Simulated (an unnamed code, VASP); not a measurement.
# SnTeS: VASP beside the unnamed code, part 2 of 2

Aim: how closely do two programs agree when they are given the same cell, functional and k mesh? The cell is taken from a series of runs on this material, whose earlier steps may have relaxed, scaled, displaced or heated it; both programs get it as it stands.

VASP 6.6.1 and the unnamed code.

So far: The starting structure; VASP: zone-centre phonons, PBE, pair 1.

## 3. The unnamed code: zone-centre phonons, PBE, pair 1

Level of this step: the unnamed code beside VASP: Kohn-Sham DFT, plane waves, PBE (unnamed code).

The unnamed code runs on its PAW soft_1 files.

The same cell, functional, mesh and smearing now go to the unnamed code, which takes its cutoff from its data sets.

Contents of input.yaml:

```yaml
crystal:
  lattice:
    - [3.8561403294, 0.0, 0.0]
    - [-1.9280701647, 3.3732479654, 0.0]
    - [0.0, 0.0, 30.0]
  atoms:
    - { symbol: Sn, position: [-0.00065499, -0.00130998, 0.3375754508] }
    - { symbol: S, position: [0.3328560604, 0.6657121207, 0.3851013388] }
    - { symbol: Te, position: [0.6677989297, 0.3355978593, 0.273989877] }
  periodic: [true, true, false]
kpoints:
  mp_grid: { grid: [12, 12, 1] }
hamiltonian:
  xc: pbe
  pseudopotentials: { kind: paw, paw: { folder: soft_1 } }
scf:
  occupations: { method: methfessel_paxton, width: 0.2 }
output:
  eigenvalues: true
phonons:
  method: dfpt
```

Launch:

```bash
$ dft run input.yaml --threads 8 --pin off --max-ram 16384MiB --backend cpu --events-out ev --progress --plain --runs-dir out
```

Numbers of over 12 decimals in the logs are rounded to 6 here.

What it wrote:

```text
zone centre: on kpoints.mp_grid the ground state, and the responses unless they are solved on pairs of k-points, stand on 43 of the mesh's 144 k-points, reduced under 2 symmetry operations, with k and −k counted as one. Each operation leaves every solved displacement unchanged or reverses it
Engine: dft, aarch64-unknown-linux-gnu
Pseudopotentials: kind: paw
Pseudopotential: Sn, paw, valence charge 14, recommended cutoff 420 eV (normal), soft_1/Sn.paw
Pseudopotential: S, paw, valence charge 6, recommended cutoff 420 eV (normal), soft_1/S.paw
Pseudopotential: Te, paw, valence charge 16, recommended cutoff 420 eV (normal), soft_1/Te.paw
Functional definition: PBE
  parameter kappa = 0.804
  parameter beta = 0.066725
  exchange = pbe_x(kappa = kappa, mu = beta*pi^2/3)
  correlation = pbe_c(beta = beta)
Crystal: 3 atoms, lattice volume = 390.232 Å³
Basis set: ecut = 420 eV, 7713 PW (Γ), exchange–correlation on 54×54×432 points (8 copies of the dense FFT grid, shifted against one another)
Bands: 22, of which v1, the nominal top of the filled ones, is band 18 counted from 1 (17 counted from 0)
Symmetry: 2 space group operations
k-points: 43 of 144 (time reversal used)
Non-local potential: Sn, projectors of the file, l = 0: 2, l = 1: 2, l = 2: 2, l = 3: 1
Non-local potential: S, projectors of the file, l = 0: 2, l = 1: 2, l = 2: 1
Non-local potential: Te, projectors of the file, l = 0: 2, l = 1: 2, l = 2: 2, l = 3: 1
PAW form: soft (Blöchl's): semilocal exchange-correlation on the pseudo side does not see the compensation charge
PAW one-centre angular grid: Sn, 590 points (default); XC on 64 Gauss nodes
PAW one-centre angular grid: S, 110 points (default); XC on 64 Gauss nodes
PAW one-centre angular grid: Te, 590 points (default); XC on 64 Gauss nodes
Initial density: superposition of atomic densities (neutral atoms: chi_scale 0, normalization atom)
Initial wavefunctions: pseudopotential atomic-orbital guess
Functional: x = pbe(κ = 0.804, μ = 0.219515), c = pbe(β = 0.066725)
SCF iter   1: F=—  HF=-13907.170737 eV  |F-HF|=—  |Δ(HF+E_count)|=         —  Δρ=1.37e-2  dr2=1.61e0  ethr=3.10e-3  ⟨swp⟩=14.5  Hψ=7856  notcnv=0
preconditioner: auto → LDOS  [metal: Δε(μ)=0.056 eV  Ē_g=8.837 eV  σ=0.200 eV  W_gap=0.23  n_scr=16 (ndim 8)  ℏωp=7.5 eV  f_vac=0.752  D(μ)=1.31/eV (n_scr^D=6)  β→1.0]
SCF iter   2: F=—  HF=-13906.931502 eV  |F-HF|=—  |Δ(HF+E_count)|=   2.39e-1  S|Δr|=    0.00e0  Δρ=7.65e-3  dr2=6.47e-1  ethr=3.10e-3  ⟨swp⟩=5.0  Hψ=2562  notcnv=0
SCF iter   3: F=—  HF=-13906.843335 eV  |F-HF|=—  |Δ(HF+E_count)|=   8.82e-2  S|Δr|=    0.00e0  Δρ=1.49e-3  dr2=2.21e-2  ethr=1.80e-3  ⟨swp⟩=3.0  Hψ=1777  notcnv=0
SCF iter   4: F=—  HF=-13906.840345 eV  |F-HF|=—  |Δ(HF+E_count)|=   2.99e-3  S|Δr|=    0.00e0  Δρ=3.30e-4  dr2=1.13e-3  ethr=6.13e-5  ⟨swp⟩=3.3  Hψ=1939  notcnv=0
SCF iter   5: F=—  HF=-13906.840393 eV  |F-HF|=—  |Δ(HF+E_count)|=   4.82e-5  S|Δr|=    0.00e0  Δρ=1.09e-4  dr2=5.25e-5  ethr=3.14e-6  ⟨swp⟩=3.3  Hψ=1900  notcnv=0
SCF iter   6: F=—  HF=-13906.840408 eV  |F-HF|=—  |Δ(HF+E_count)|=   1.49e-5  S|Δr|=    0.00e0  Δρ=3.03e-5  dr2=9.91e-6  ethr=1.46e-7  ⟨swp⟩=3.2  Hψ=2093  notcnv=0
SCF iter   7: F=—  HF=-13906.840415 eV  |F-HF|=—  |Δ(HF+E_count)|=   6.68e-6  S|Δr|=    0.00e0  Δρ=5.76e-6  dr2=1.46e-7  ethr=2.75e-8  ⟨swp⟩=2.7  Hψ=1510  notcnv=0
SCF iter   8: F=—  HF=-13906.840463 eV  |F-HF|=—  |Δ(HF+E_count)|=   4.80e-5  S|Δr|=    0.00e0  Δρ=2.13e-6  dr2=2.34e-8  ethr=4.05e-10  ⟨swp⟩=3.7  Hψ=2275  notcnv=0
SCF iter   9: F=—  HF=-13906.840463 eV  |F-HF|=—  |Δ(HF+E_count)|=   6.36e-8  S|Δr|=    0.00e0  Δρ=5.12e-7  dr2=1.45e-9  ethr=6.49e-11  ⟨swp⟩=3.3  Hψ=2232  notcnv=0
SCF iter  10: F=—  HF=-13906.840463 eV  |F-HF|=—  |Δ(HF+E_count)|=   7.46e-9  S|Δr|=    0.00e0  Δρ=1.66e-7  dr2=6.34e-11  ethr=4.02e-12  ⟨swp⟩=3.5  Hψ=2176  notcnv=0
SCF iter  11: F=-13906.840463 eV  HF=-13906.840463 eV  |F-HF|=5.62e-10  |Δ(HF+E_count)|=   3.43e-9  S|Δr|=    0.00e0  Δρ=4.38e-8  dr2=6.56e-12  ethr=1.00e-12  ⟨swp⟩=14.8  Hψ=7580  notcnv=0
SCF 1 converged in 11 iterations: F = -13906.840463 eV  dr2 = 6.56e-12
  greatest PAW one-centre occupation: 0.998 electrons in one spin orbital (limit 2), on the Te atom at site 2 (counted from 0), in its partial waves of l = 2
DFPT response loops at Γ: preconditioner auto → none (partly filled bands, converged f_vac=0.757); β = 0.50; Broyden in place of MSR1
SCF converged after 11 iterations
Stability not checked: this state was not tested for a lower state beside it, because cold or Methfessel-Paxton smearing, or corrected tetrahedra, fill the levels in a way that the test cannot read (fill_not_monotonic; see scf.lower_state_search)
Free energy (F): -13906.840463 eV
Harris-Foulkes:  -13906.840463 eV  (|F-HF|=5.62e-10)
Internal energy: -13906.839608 eV  (E = F + TS)
E sigma→0 (E₀):  -13906.840249 eV
Entropy (-TS):   -0.000855 eV (-0.285 meV/atom)
Fermi energy:    -5.170881 eV
--- Per-component energies (eV) ---
  E_band       = -855.189585
  E_kinetic    = 443.823289
  E_local      = -56327.047526  (includes V_loc(G=0)·N_el)
  E_nonlocal   = 245.315360
  E_hartree    = 27888.114866
  E_xc         = -335.359106
  E_vxc        = -262.443433  (∫ρ·V_xc dr)
  E_paw        = -9650.543341  (= ΣΔE_a)
  E_vpaw       = -731.067318  (= ΣTr[D̂ρ^β])
  E_aug_tail   = 0.000388  (compensation charges beyond the density's cutoff)
  E_ewald      = 23828.856463
  E_smearing   = -0.000855  (= −TS)
  E_closure    = 0.000000  (closes the sum)
  Σ components = -13906.840463   (vs F -13906.840463, Δ=0.00e0)
--- Band table (eV; the first three rows and the last of 43) ---
  k-point 0: bands = [... 14 lower, -7.0678, -7.0415, -4.9650, -4.8749, -4.7007, -2.2174 (-2.2174°), -1.5391, -1.4745]
  k-point 1: bands = [... 14 lower, -7.1435, -7.1368, -5.5849, -4.9608, -4.3473, -1.9524 (-1.9524°), -1.5768, -1.3235]
  k-point 2: bands = [... 14 lower, -7.3785, -7.1016, -6.5790, -5.1694, -4.0356, -2.1631, -0.9819, -0.9819]
  k-point 42: bands = [... 14 lower, -9.1603, -8.2355, -7.1642, -6.4411, -4.3965, -1.5353, -0.8578, -0.3799]
  ° read free of the cell's end (the report's vacuum.weakly_bound_levels)
--- Phonons (Γ-DFPT): 9 representative perturbations + reference, on 43 of 144 k-points (Σ response iterations 39) ---
  k mesh reduced under 2 symmetry operations, with k and −k counted as one. Each operation leaves every solved displacement unchanged or reverses it
  ASR residual: 9.219e-5 → 0.000e0 eV/Å²; symmetrization residual: 1.127e-5 eV/Å²
  ASR residual per site (eV/Å²): 9.22e-5 2.12e-5 7.95e-6
  Γ frequencies (cm⁻¹): 0.00 0.00 0.00 82.29 84.47 135.82 159.90 165.05 287.42
  non-analytic LO–TO correction: not included (Born effective charges unavailable; polar crystals: no LO–TO splitting at Γ)
```

It took 1.9 min on 8 threads of Arm Neoverse N1, shared host; peak memory 1.8 GiB.

## 4. Side by side

Known differences besides the potentials themselves: the unnamed code cuts the interaction across the vacuum, VASP repeats the sheet without a dipole correction; the data sets hold 36 valence electrons in the unnamed code (on its PAW soft_1 files) and 26 in VASP; the cutoff is 420 eV in the unnamed code and 500 eV in VASP. Total energies have different zeros and are not compared.

The two programs side by side:

```tsv
quantity	unnamed code	VASP	difference
optical mode 1 (cm⁻¹)	82.3	82.8	-0.58 %
optical mode 2 (cm⁻¹)	84.5	84.9	-0.49 %
optical mode 3 (cm⁻¹)	135.8	136.2	-0.31 %
optical mode 4 (cm⁻¹)	159.9	158.7	+0.79 %
optical mode 5 (cm⁻¹)	165.1	163.8	+0.77 %
optical mode 6 (cm⁻¹)	287.4	287.7	-0.11 %
```

Modes are paired by rising frequency, not by their patterns, so a pair may set unlike modes beside each other; they are those without the splitting of longitudinal modes. Where the cell holds vacuum, a pressure given here is an average over it and none of the material.

## 5. VASP: zone-centre phonons, PBE, pair 2

Second derivatives magnify differences that forces hide, and they need a tight electronic threshold.

Contents of INCAR:

```
SYSTEM = SnTeS
PREC = Accurate
ENCUT = 500
EDIFF = 1E-08
NELM = 120
ISMEAR = 1
SIGMA = 0.2
LREAL = .FALSE.
ALGO = Normal
GGA = PE
NBANDS = 19
LORBIT = 11
LWAVE = .FALSE.
LCHARG = .FALSE.
ISIF = 2
IBRION = 8
LASPH = .TRUE.
GGA_COMPAT = .FALSE.
NELMDL = -8
KPAR = 2
```

Contents of POSCAR:

```
SnTeS
1.0
    3.8950912418      0.0000000000      0.0000000000
   -1.9475456209      3.3395154858      0.0000000000
    0.0000000000      0.0000000000     30.0000000000
Sn S Te
1 1 1
Direct
    0.0005799264      0.0011598529      0.3375754651
    0.3338809099      0.6677618199      0.3851008490
    0.6655391636      0.3310783272      0.2739903525
```

Contents of KPOINTS:

```
Automatic mesh
0
Gamma
12 12 1
0 0 0
```

The projector-augmented-wave data sets are Sn_d, S and Te (PBE family, release 64).

Launch:

```bash
$ mpirun -np 2 vasp_std
```

What it wrote:

```text
[... set-up lines as in an earlier step ...]
 entering main loop
       N       E                     dE             d eps       ncg     rms          rms(c)
DAV:   1     0.168514511682E+03    0.16851E+03   -0.10072E+04  1978   0.979E+02
DAV:   2     0.787438590446E+01   -0.16064E+03   -0.15687E+03  2177   0.213E+02
DAV:   3    -0.112416963524E+02   -0.19116E+02   -0.19027E+02  2111   0.840E+01
DAV:   4    -0.118465373318E+02   -0.60484E+00   -0.60279E+00  2392   0.176E+01
[...]
DAV:  33    -0.115328306183E+02   -0.26412E-07    0.73173E-11  1681   0.961E-05    0.221E-04
DAV:  34    -0.115328306441E+02   -0.25761E-07    0.23698E-10  1619   0.651E-05    0.164E-04
DAV:  35    -0.115328306530E+02   -0.88976E-08    0.30604E-10  1550   0.414E-05
   1 F= -.11532831E+02 E0= -.11532558E+02  d E =-.819210E-03
 Linear response reoptimize wavefunctions to high precision
DAV:   1    -0.115328306612E+02   -0.82150E-08    0.31449E-10  1605   0.356E-05
DAV:   2    -0.115328306612E+02   -0.41837E-10    0.37552E-10  1404   0.139E-05
 Linear response DOF=           9
 Linear response progress:
[...]
RMM:  11    -0.422225883861E-01   -0.15683E-07   -0.12074E-08  3771   0.129E-05    0.230E-06
RMM:  12    -0.422225983898E-01   -0.10004E-07    0.25758E-09  3214   0.470E-06    0.147E-06
RMM:  13    -0.422226049611E-01   -0.65713E-08    0.67487E-09  2918   0.466E-06    0.860E-07
 first order change of Fermi-energy  -0.25126E-01
 force on displaced ion       3 direction 2 :  -0.000  -1.735  -0.026
 Linear response progress:
  Degree of freedom:   9/  9
       N       E                     dE             d eps       ncg     rms          rms(c)
RMM:   1    -0.775938061364E-01   -0.77594E-01    0.41946E-02  3729   0.102E+00
RMM:   2    -0.771388520473E-01    0.45495E-03   -0.19166E-03  3098   0.219E-01    0.934E-02
RMM:   3    -0.770612775259E-01    0.77575E-04   -0.16750E-04  3061   0.736E-02    0.629E-02
RMM:   4    -0.771830667278E-01   -0.12179E-03   -0.52644E-05  2981   0.392E-02    0.298E-02
[...]
RMM:  14    -0.771563695878E-01   -0.33624E-07    0.57475E-08  3521   0.532E-05    0.138E-05
RMM:  15    -0.771564151273E-01   -0.45539E-07    0.11877E-08  3303   0.462E-05    0.101E-05
RMM:  16    -0.771564122566E-01    0.28707E-08    0.16092E-08  3349   0.298E-05    0.727E-06
 first order change of Fermi-energy  -0.63311E+00
 force on displaced ion       3 direction 3 :  -0.000  -0.025  -4.724
 Linear response finished
```

OUTCAR, selected parts (step 5):

```text
  Total        0.1637716      0.2845034      0.0019145      0.0000000     -0.0013248      0.0000000
  in kB        0.6723988      1.1680885      0.0078603      0.0000000     -0.0054391      0.0000000
  external PRESSURE =       0.6161159 kB  Pullay stress =       0.0000000 kB

 POSITION                                       TOTAL-FORCE (eV/Angst)
 -----------------------------------------------------------------------------------
     -0.00000      0.00387     10.12726         0.000000      0.000660     -0.001719
     -0.00000      2.23000     11.55303        -0.000000     -0.000671      0.007156
      1.94755      1.10564      8.21971        -0.000000      0.000011     -0.005437
 -----------------------------------------------------------------------------------
    total drift:                                0.000000     -0.000426     -0.001481

[... 1 part as in an earlier step ...]

[... 1 further part left out ...]
```

## 6. The unnamed code: zone-centre phonons, PBE, pair 2

The same cell, functional, mesh and smearing now go to the unnamed code, which takes its cutoff from its data sets.

The cell is taken from a series of runs on this material, whose earlier steps may have relaxed, scaled, displaced or heated it; both programs get it as it stands.

input.yaml, the sections that differ from step 3:

```yaml
crystal:
  lattice:
    - [3.8950912418, 0.0, 0.0]
    - [-1.9475456209, 3.3395154858, 0.0]
    - [0.0, 0.0, 30.0]
  atoms:
    - { symbol: Sn, position: [0.0005799264, 0.0011598529, 0.3375754651] }
    - { symbol: S, position: [0.33388091, 0.6677618199, 0.385100849] }
    - { symbol: Te, position: [0.6655391636, 0.3310783272, 0.2739903525] }
  periodic: [true, true, false]
# kpoints, hamiltonian, scf, output, phonons: as in step 3
```

Launch:

```bash
$ dft run input.yaml --threads 8 --pin off --max-ram 16384MiB --backend cpu --events-out ev --progress --plain --runs-dir out
```

What it wrote:

```text
[...]
Crystal: 3 atoms, lattice volume = 390.232 Å³
Basis set: ecut = 420 eV, 7709 PW (Γ), exchange–correlation on 54×54×432 points (8 copies of the dense FFT grid, shifted against one another)
Bands: 22, of which v1, the nominal top of the filled ones, is band 18 counted from 1 (17 counted from 0)
Symmetry: 2 space group operations
k-points: 43 of 144 (time reversal used)
[...]
k-point 2: bands = [... 14 lower, -7.4343, -7.0817, -6.5511, -5.2643, -4.0520, -2.1986, -1.0441, -0.9490]
  k-point 42: bands = [... 14 lower, -9.1390, -8.2675, -7.1629, -6.4304, -4.3557, -1.5311, -0.8136, -0.3152]
  ° read free of the cell's end (the report's vacuum.weakly_bound_levels)
[...]
ASR residual: 9.343e-5 → 0.000e0 eV/Å²; symmetrization residual: 1.318e-5 eV/Å²
  ASR residual per site (eV/Å²): 9.34e-5 1.72e-5 2.12e-5
  Γ frequencies (cm⁻¹): 0.00 0.00 0.00 82.45 84.33 135.86 160.09 164.84 287.42
[...]
[key lines of the parts left out:]
SCF converged after 11 iterations
Free energy (F): -13906.840459 eV
Fermi energy:    -5.170841 eV
```

It took 2 min on 8 threads of Arm Neoverse N1, shared host; peak memory 1.8 GiB.

## 7. Side by side

What differs besides the data sets and the points named for the pairs above, as far as they apply: the data sets hold 36 valence electrons in the unnamed code (on its PAW soft_1 files) and 26 in VASP. Total energies have different zeros and are not compared.

The two programs side by side:

```tsv
quantity	unnamed code	VASP	difference
optical mode 1 (cm⁻¹)	82.5	82.9	-0.59 %
optical mode 2 (cm⁻¹)	84.3	84.8	-0.56 %
optical mode 3 (cm⁻¹)	135.9	136.3	-0.32 %
optical mode 4 (cm⁻¹)	160.1	158.8	+0.81 %
optical mode 5 (cm⁻¹)	164.8	163.7	+0.72 %
optical mode 6 (cm⁻¹)	287.4	287.8	-0.12 %
```

Modes are paired by rising frequency, not by their patterns, so a pair may set unlike modes beside each other; they are those without the splitting of longitudinal modes. Where the cell holds vacuum, a pressure given here is an average over it and none of the material.

## 8. What came out

```
r.m.s. difference of the optical zone-centre modes, each program's sorted by frequency (zone-centre phonons, PBE, pair 1) : 0.80 cm⁻¹
difference in optical mode 4 (zone-centre phonons, PBE, pair 1)                                                           : +0.8 %
r.m.s. difference of the optical zone-centre modes, each program's sorted by frequency (zone-centre phonons, PBE, pair 2) : 0.80 cm⁻¹
difference in optical mode 4 (zone-centre phonons, PBE, pair 2)                                                           : +0.8 %
```

The r.m.s. difference of the optical zone-centre modes, each program's sorted by frequency is 0.80 cm⁻¹ (zone-centre phonons, PBE, pair 1). The data sets hold unlike numbers of valence electrons (36 in the unnamed code and 26 in VASP), so part of the differences may come from the potentials. Among the rows given in per cent, the largest difference of the zone-centre phonons, PBE, pair 1 pair is in optical mode 4, +0.8 %. Among the rows given in per cent, the largest difference of the zone-centre phonons, PBE, pair 2 pair is in optical mode 4, +0.8 %. How closely two codes agree says nothing of how well the functional describes the real material.

[Lines on the potential files, build, host, timing and source positions are cut from VASP's logs without a mark.]

[Logs are printed without paths, hosts, clocks, repeated set-up lines and the standing remarks that a program may print on its own settings, such as how far it seeks lower states.]

[Hosts, paths, dates, database ids (printed as entryN), source tags and the programs' standing remarks are cut or masked in the printed files.]

[VASP runs that did not converge can be left out without a line of their own.]
